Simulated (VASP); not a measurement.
# Ba3AlB (perovskite type) (Pm-3m) in VASP: single point with PBE

Aim: the single point of Ba3AlB (perovskite type) with PBE.

Program: VASP 6.6.1. These are calculated values, not measurements. Logs are shortened: lines on timing, memory, paths and dates and some standing lists are left out, and cuts for length are marked.

## Step 1: The cell of the first run

It takes space group Pm-3m (No. 221, cubic). The conventional cell has a = 5.813 Å, b = 5.813 Å, c = 5.813 Å, α = 90.00°, β = 90.00°, γ = 90.00°. Within 5.4 Å of Al (site symmetry m-3m) lie 12 Ba at 4.11 Å and 8 B at 5.03 Å. B (site symmetry m-3m) has 6 Ba at 2.91 Å within 3.8 Å. Ba (site symmetry 4/mmm) has 2 B at 2.91 Å within 3.8 Å.

## Step 2: Single point, PBE

POSCAR

```
Ba3AlB
1.0
    5.8125466310      0.0000000000      0.0000000000
    0.0000000000      5.8125466310      0.0000000000
    0.0000000000      0.0000000000      5.8125466310
Al B Ba
1 1 3
Direct
    0.0000000000      0.0000000000      0.0000000000
    0.5000000000      0.5000000000      0.5000000000
    0.5000000000      0.5000000000      0.0000000000
    0.5000000000      0.0000000000      0.5000000000
    0.0000000000      0.5000000000      0.5000000000
```

INCAR.step1

```
SYSTEM = Ba3AlB
ALGO = Normal
EDIFF = 1E-7
ENCUT = 520
GGA = PE
ISIF = 2
ISMEAR = -1
LASPH = .True.
LCHARG = .True.
LREAL = .False.
LWAVE = .False.
NBANDS = 26
NELM = 60
PREC = Accurate
SIGMA = 0.05
```

KPOINTS.step1

```
k-points
0
Gamma
  6 6 6
  0 0 0
```

INCAR.step2

```
SYSTEM = Ba3AlB
ALGO = Normal
EDIFF = 1E-7
ENCUT = 520
GGA = PE
ICHARG = 11
ISIF = 2
ISMEAR = -5
LASPH = .True.
LCHARG = .False.
LORBIT = 11
LREAL = .False.
LWAVE = .False.
NEDOS = 1001
NELM = 60
PREC = Accurate
SIGMA = 0.05
```

KPOINTS.step2

```
k-points
0
Gamma
  9 9 9
  0 0 0
```

Potentials or basis: VASP PAW PBE potentials, release 64 (Al, B, Ba_sv).

Run with:

```
> cat potpaw_PBE.64/Al/POTCAR potpaw_PBE.64/B/POTCAR potpaw_PBE.64/Ba_sv/POTCAR > POTCAR
> cp INCAR.step1 INCAR
> cp KPOINTS.step1 KPOINTS
> mpirun -np 1 vasp_std > vasp.out
> cp INCAR.step2 INCAR
> cp KPOINTS.step2 KPOINTS
> mpirun -np 1 vasp_std > vasp.out
```

OUTCAR:

```text
SYSTEM = Ba3AlB
   EDIFF = 1E-7
   ENCUT = 520
   GGA = PE
   ICHARG = 11
   ISIF = 2
   ISMEAR = -5
   LASPH = .True.
   LORBIT = 11
   LREAL = .False.
   NELM = 60
   PREC = Accurate

 ion  position               nearest neighbor table
   1  0.000  0.000  0.000-
   2  0.500  0.500  0.500-   3 2.91   4 2.91   5 2.91   3 2.91   4 2.91   5 2.91
   3  0.500  0.500  0.000-   2 2.91   2 2.91   5 4.11   4 4.11   4 4.11   5 4.11   4 4.11   4 4.11
                             5 4.11   5 4.11
   4  0.500  0.000  0.500-   2 2.91   2 2.91   5 4.11   3 4.11   3 4.11   3 4.11   5 4.11   3 4.11
                             5 4.11   5 4.11
   5  0.000  0.500  0.500-   2 2.91   2 2.91   4 4.11   3 4.11   4 4.11   3 4.11   3 4.11   4 4.11
                             3 4.11   4 4.11

  LATTYP: Found a simple cubic cell.
 ALAT       =     5.8125466310

  Lattice vectors:

 A1 = (   5.8125466310,   0.0000000000,   0.0000000000)
 A2 = (   0.0000000000,   5.8125466310,   0.0000000000)
 A3 = (   0.0000000000,   0.0000000000,   5.8125466310)

Analysis of symmetry for initial positions (statically):
=====================================================================
 Subroutine PRICEL returns:
 Original cell was already a primitive cell.

 Routine SETGRP: Setting up the symmetry group for a
 simple cubic supercell.

 Subroutine GETGRP returns: Found 48 space group operations
 (whereof 48 operations were pure point group operations)
 out of a pool of 48 trial point group operations.

The static configuration has the point symmetry O_h .

Analysis of symmetry for dynamics (positions and initial velocities):
=====================================================================
 Subroutine PRICEL returns:
 Original cell was already a primitive cell.

 Routine SETGRP: Setting up the symmetry group for a
 simple cubic supercell.

 Subroutine GETGRP returns: Found 48 space group operations
 (whereof 48 operations were pure point group operations)
 out of a pool of 48 trial point group operations.

The dynamic configuration has the point symmetry O_h .

 Subroutine INISYM returns: Found 48 space group operations
 (whereof 48 operations are pure point group operations),
 and found     1 'primitive' translations

----------------------------------------------------------------------------------------

                                     Primitive cell

  volume of cell :     196.3809

  direct lattice vectors                    reciprocal lattice vectors
     5.812546631  0.000000000  0.000000000     0.172041631  0.000000000  0.000000000
     0.000000000  5.812546631  0.000000000     0.000000000  0.172041631  0.000000000
     0.000000000  0.000000000  5.812546631     0.000000000  0.000000000  0.172041631

  length of vectors
     5.812546631  5.812546631  5.812546631     0.172041631  0.172041631  0.172041631

  position of ions in fractional coordinates (direct lattice)
     0.000000000  0.000000000  0.000000000
     0.500000000  0.500000000  0.500000000
     0.500000000  0.500000000  0.000000000
     0.500000000  0.000000000  0.500000000
     0.000000000  0.500000000  0.500000000

  ion indices of the primitive-cell ions
   primitive index   ion index
                 1           1
                 2           2
                 3           3
                 4           4
                 5           5

----------------------------------------------------------------------------------------

 KPOINTS: k-points

Automatic generation of k-mesh.
 Grid dimensions read from file:
 generate k-points for:    9    9    9

 Generating k-lattice:

  Cartesian coordinates                     Fractional coordinates (reciprocal lattice)
     0.019115737  0.000000000  0.000000000     0.111111111  0.000000000  0.000000000
     0.000000000  0.019115737  0.000000000     0.000000000  0.111111111  0.000000000
     0.000000000  0.000000000  0.019115737     0.000000000  0.000000000  0.111111111

  Length of vectors
     0.019115737  0.019115737  0.019115737

  Shift w.r.t. Gamma in fractional coordinates (k-lattice)
     0.000000000  0.000000000  0.000000000

 TETIRR: Found    353 inequivalent tetrahedra from     4374

 Subroutine IBZKPT returns following result:
 ===========================================

 Found     35 irreducible k-points:

 Following reciprocal coordinates:
            Coordinates               Weight
  0.000000  0.000000  0.000000      1.000000
  0.111111  0.000000  0.000000      6.000000
  0.222222  0.000000  0.000000      6.000000
  0.333333  0.000000  0.000000      6.000000
  0.444444  0.000000  0.000000      6.000000
  0.111111  0.111111  0.000000     12.000000
[... 16 lines left out ...]
  0.333333  0.333333  0.111111     24.000000
  0.444444  0.333333  0.111111     48.000000
 [... further k-points ...]
   k-points           NKPTS =     35   k-points in BZ     NKDIM =     35   number of bands    NBANDS=     22
   number of dos      NEDOS =   1001   number of ions     NIONS =      5
   total plane-waves  NPLWV = 110592
   dimension x,y,z NGX =    48 NGY =   48 NGZ =   48
   dimension x,y,z NGXF=    96 NGYF=   96 NGZF=   96
   ions per type =               1   1   3
   NGX,Y,Z   is equivalent  to a cutoff of  13.73, 13.73, 13.73 a.u.
   NGXF,Y,Z  is equivalent  to a cutoff of  27.46, 27.46, 27.46 a.u.
 SYSTEM =  Ba3AlB
   PREC   = accura    normal or accurate (medium, high low for compatibility)
   ISTART =      0    job   : 0-new  1-cont  2-samecut
   ICHARG =     11    charge: 1-file 2-atom 10-const
   ISPIN  =      1    spin polarized calculation?
   LNONCOLLINEAR =      F non collinear calculations
   LSORBIT =      F    spin-orbit coupling
   LASPH  =      T    aspherical Exc in radial PAW
   ENCUT  =  520.0 eV  38.22 Ry    6.18 a.u.  10.81 10.81 10.81*2*pi/ulx,y,z
   NELM   =     60;   NELMIN=  2; NELMDL=  0     # of ELM steps
   EDIFF  = 0.1E-06   stopping-criterion for ELM
   LREAL  =      F    real-space projection
   EDIFFG = 0.1E-05   stopping-criterion for IOM
   NSW    =      0    number of steps for IOM
   IBRION =     -1    ionic relax: 0-MD 1-quasi-New 2-CG
   NFREE  =      0    steps in history (QN), initial steepest desc. (CG)
   ISIF   =      2    stress and relaxation
   ISYM   =      2    0-nonsym 1-usesym 2-fastsym
   POTIM  = 0.5000    time-step for ionic-motion
   TEBEG  =    0.0;   TEEND  =   0.0 temperature during run
   PSTRESS=    0.0 pullay stress
   NELECT =      36.0000    total number of electrons
   NUPDOWN=      -1.0000    fix difference up-down
   EMIN   =  10.00;   EMAX   =-10.00  energy-range for DOS
   EFERMI =   0.00;   METHOD = LEGACY
   ISMEAR =    -5;   SIGMA  =   0.05  broadening in eV -4-tet -1-fermi 0-gaus
   EFERMI_NEDOS =   21; number of points for ismear=-14 and -15
   IALGO  =     38    algorithm
   IMIX   =      4    mixing-type and parameters
     AMIX     =   0.40;   BMIX     =  1.00
     AMIX_MAG =   1.60;   BMIX_MAG =  1.00
  volume/ion in A,a.u.               =      39.28       265.05
  Fermi-wavevector in a.u.,A,eV,Ry     =   0.929985  1.757417 11.767296  0.864872
  Thomas-Fermi vector in A             =   2.056325
   LORBIT       =     11    0 simple, 1 ext, 2 COOP (PROOUT), +10 PAW based schemes
   GGA     = PE    functional components
   LHFCALC =     F    Hartree Fock is set to
   AEXX    =    0.0000 exact exchange contribution
   IVDW    =     0    specifies the selected vdW correction
   LEPSILON=     F    determine dielectric tensor
   LRPA    =     F    only Hartree local field effects (RPA)
 non-spin polarized calculation
 Fermi weights with tetrahedron method with Bloechl corrections
  energy-cutoff  :      520.00
  volume of cell :      196.38
 maximum number of plane-waves:      5319
 NGX is ok and might be reduce to    48

 number of electron      35.9999997 magnetization

 Free energy of the ion-electron system (eV)
  ---------------------------------------------------
  ext. energy  EPLUGINS =         0.00000000
  ---------------------------------------------------
  free energy    TOTEN  =       -13.74558212 eV

  energy without entropy =      -13.74558212  energy(sigma->0) =      -13.74558212

 E-fermi :   2.0866     XC(G=0):  -8.1053

 val. band max:        2.1335677879   @ k =   0.3333   0.3333   0.3333
 cond. band min:       2.0760144212   @ k =   0.4444   0.3333   0.1111
 fundamental gap:     -0.0575533667
 Fermi energy:         2.0865665090

 k-point     1 :       0.0000    0.0000    0.0000
  band No.  band energies     occupation
      1     -25.9971      2.00000
      2     -25.8765      2.00000
      3     -25.8765      2.00000
      4     -11.5595      2.00000
      5     -11.5595      2.00000
      6     -11.5595      2.00000
[... 14 lines left out ...]
     21       2.8747      0.00000
     22       2.8747      0.00000

 k-point     2 :       0.1111    0.0000    0.0000
  band No.  band energies     occupation
      1     -25.9939      2.00000
      2     -25.8797      2.00000
      3     -25.8764      2.00000
      4     -11.5482      2.00000
      5     -11.5482      2.00000
      6     -11.5449      2.00000
[... 14 lines left out ...]
     21       2.8655      0.00000
     22       2.9280      0.00000

 k-point     3 :       0.2222    0.0000    0.0000
  band No.  band energies     occupation
      1     -25.9848      2.00000
      2     -25.8889      2.00000
      3     -25.8763      2.00000
      4     -11.5168      2.00000
      5     -11.5168      2.00000
      6     -11.5012      2.00000
[... 14 lines left out ...]
     21       2.7993      0.00000
     22       2.7993      0.00000

 k-point     4 :       0.3333    0.0000    0.0000
  band No.  band energies     occupation
      1     -25.9717      2.00000
      2     -25.9020      2.00000
      3     -25.8762      2.00000
      4     -11.4740      2.00000
      5     -11.4740      2.00000
      6     -11.4295      2.00000
[... 14 lines left out ...]
     21       2.9083      0.00000
     22       3.0375      0.00000

 k-point     5 :       0.4444    0.0000    0.0000
  band No.  band energies     occupation
      1     -25.9594      2.00000
      2     -25.9145      2.00000
      3     -25.8762      2.00000
      4     -11.4387      2.00000
      5     -11.4387      2.00000
      6     -11.3341      2.00000
[... 417 lines left out ...]
 k-point    22 :       0.4444    0.2222    0.1111
  band No.  band energies     occupation
      1     -25.9479      2.00000
      2     -25.9143      2.00000
      3     -25.8874      2.00000
      4     -11.5984      2.00000
      5     -11.4020      2.00000
      6     -11.3303      2.00000
[... 14 lines left out ...]
     21       3.6311      0.00000
     22       3.6588      0.00000

 k-point    23 :       0.3333    0.3333    0.1111
  band No.  band energies     occupation
      1     -25.9488      2.00000
      2     -25.9064      2.00000
      3     -25.8942      2.00000
      4     -11.6412      2.00000
      5     -11.4201      2.00000
      6     -11.3220      2.00000
[... 14 lines left out ...]
     21       3.6207      0.00000
     22       3.7175      0.00000

 k-point    24 :       0.4444    0.3333    0.1111
  band No.  band energies     occupation
      1     -25.9378      2.00000
      2     -25.9143      2.00000
      3     -25.8972      2.00000
      4     -11.6534      2.00000
      5     -11.4590      2.00000
      6     -11.3111      2.00000
[... 14 lines left out ...]
     21       3.9206      0.00000
     22       3.9522      0.00000

 [... further k-points ...]

------------------------ aborting loop because EDIFF is reached ----------------------------------------

  FORCE on cell =-STRESS in cart. coord.  units (eV):
  Direction    XX          YY          ZZ          XY          YZ          ZX
  --------------------------------------------------------------------------------------
  -------------------------------------------------------------------------------------
  Total        0.2657682      0.2657682      0.2657682     -0.0000000      0.0000000     -0.0000000
  in kB        2.1682745      2.1682745      2.1682745     -0.0000000      0.0000000     -0.0000000
  external PRESSURE =       2.1682745 kB  Pullay stress =       0.0000000 kB

 VOLUME and BASIS-vectors are now :
 -----------------------------------------------------------------------------
  energy-cutoff  :      520.00
  volume of cell :      196.38
      direct lattice vectors                 reciprocal lattice vectors
     5.812546631  0.000000000  0.000000000     0.172041631  0.000000000  0.000000000
     0.000000000  5.812546631  0.000000000     0.000000000  0.172041631  0.000000000
     0.000000000  0.000000000  5.812546631     0.000000000  0.000000000  0.172041631

 POSITION                                       TOTAL-FORCE (eV/Angst)
 -----------------------------------------------------------------------------------
      0.00000      0.00000      0.00000         0.000000      0.000000      0.000000
      2.90627      2.90627      2.90627         0.000000      0.000000      0.000000
      2.90627      2.90627      0.00000         0.000000      0.000000      0.000000
      2.90627      0.00000      2.90627         0.000000      0.000000      0.000000
      0.00000      2.90627      2.90627         0.000000      0.000000      0.000000
 -----------------------------------------------------------------------------------
    total drift:                               -0.000000     -0.000000     -0.000000

  FREE ENERGIE OF THE ION-ELECTRON SYSTEM (eV)
  ---------------------------------------------------
  free  energy   TOTEN  =       -13.7455821219 eV

  energy  without entropy=      -13.7455821219  energy(sigma->0) =      -13.74558212

 total charge

# of ion       s       p       d       tot
------------------------------------------
    1        0.481   0.253   0.000   0.734
    2        0.803   0.812   0.000   1.614
    3        2.045   5.551   0.376   7.973
    4        2.045   5.551   0.376   7.973
    5        2.045   5.551   0.376   7.973
--------------------------------------------------
tot          7.419  17.719   1.128  26.266
```

Wall time 2.9 min (1 thread of Oxide Virtual Turin-like, shared host); peak memory 0.36 GiB.

What came out:

```
Valence electrons inside the program's atomic spheres : Al 0.73; B 1.61; Ba 7.97
```

Caveat: spin-orbit coupling is left out, which moves the levels of the heavy elements.
